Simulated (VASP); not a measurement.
VASP runs on MoPt (space group P1) share one base input (LDA (Ceperley-Alder, Perdew-Zunger), plane waves, VASP's LDA PAW potentials (set 64)) and change the settings named in each case.

**INCAR**
```
# general
SYSTEM  = MoPt
PREC    = Accurate
ENCUT   = 300
LREAL   = .FALSE.   # projection in real space or not
LASPH   = .TRUE.

# electronic loop
EDIFF   = 1E-6
NELM    = 100
ALGO    = Normal
LMAXMIX = 6

# smearing
ISMEAR  = 0   # Gaussian
SIGMA   = 0.272   # width (eV)

# ions
ISIF    = 2   # forces and stress, cell fixed

# output
LWAVE   = .FALSE.
LCHARG  = .FALSE.
```

**POSCAR**
```
MoPt
1
    4.4766100000     0.0000000000     0.0000000000
    0.0000000000     2.7337300000     0.0000000000
    0.0000000000     0.0000000000     4.9584000000
Mo Pt
2 2
Direct
  0.2600270000   0.0172100000   0.1601830000
  0.7498070000   0.0049300000   0.8433570000
  0.2410060000   0.4872050000   0.6448380000
  0.7491600000   0.4906550000   0.3516220000
```

**KPOINTS**
```
Automatic mesh
0
Gamma
4 7 4
0 0 0
```

POTCAR, in this order: Mo_sv Pt (LDA.64 set). Program: vasp_std.

```json
[
 {"change": "base run", "E(σ→0) (eV/atom)": "-10.1389", "pressure (GPa)": "-9.03", "largest force (eV/Å)": "1.568", "−TS (eV)": "-0.0912"},
 {"change": "GGA = PS, POTCAR Mo_sv Pt (PBE.64 set)", "E(σ→0) (eV/atom)": "-9.6955", "pressure (GPa)": "-4.76", "largest force (eV/Å)": "1.611", "−TS (eV)": "-0.0897"},
 {"change": "GGA_COMPAT = .FALSE., LNONCOLLINEAR = .TRUE., LSORBIT = .TRUE., MAGMOM = 0.0 0.0 0.0 0.0 0.0 0.0 0.0 0.0 0.0 0.0 0.0 0.0, program vasp_ncl", "E(σ→0) (eV/atom)": "-10.3754", "pressure (GPa)": "-9.07", "largest force (eV/Å)": "1.559", "−TS (eV)": "-0.0925"},
 {"change": "KPOINTS 4×6×3 Γ-centred mesh", "E(σ→0) (eV/atom)": "-10.1469", "pressure (GPa)": "-9.29", "largest force (eV/Å)": "1.512", "−TS (eV)": "-0.0881"}
]
```
 Energies of different potentials or functionals have different zeros. At this cut-off the stress carries a Pulay error, which pulls relaxed volumes low.

The structure comes from a computed database's MoPt entry; how it stands against other phases isn't given here. The cell was not relaxed at this level, atoms are displaced from their ideal sites, and it may have been scaled.
